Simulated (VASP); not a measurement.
A cell of HgS (zinc blende) near equilibrium:

```
CELL_PARAMETERS angstrom
      0.00000     2.99978     2.99978
      2.99978     0.00000     2.99978
      2.99978     2.99978     0.00000
ATOMIC_POSITIONS crystal
  Hg 0.00000 0.00000 0.00000
  S  0.25000 0.25000 0.25000
```

Method: PBE GGA, VASP's PBE PAW potentials (set 64) (plane waves; VASP).

```csv
run,ΔE (meV/atom),σxx,σyy,σzz,"largest shear component, with its sign (GPa)"
as it is,0.0,0.10,0.10,0.10,0.00
after one change,32.9,4.71,5.21,5.21,0.00
```
Stress is in GPa, positive when the cell is compressed.

Q: Name the change that produced these shifts.
(A) biaxial strain of -4.0 % in the yz plane
(B) uniaxial strain of -4.0 % along z
(C) isotropic strain of +1.0 %

A: A, biaxial strain of -4.0 % in the yz plane

The compound is HgS in the zinc blende structure, metacinnabar; cinnabar is the stable form.
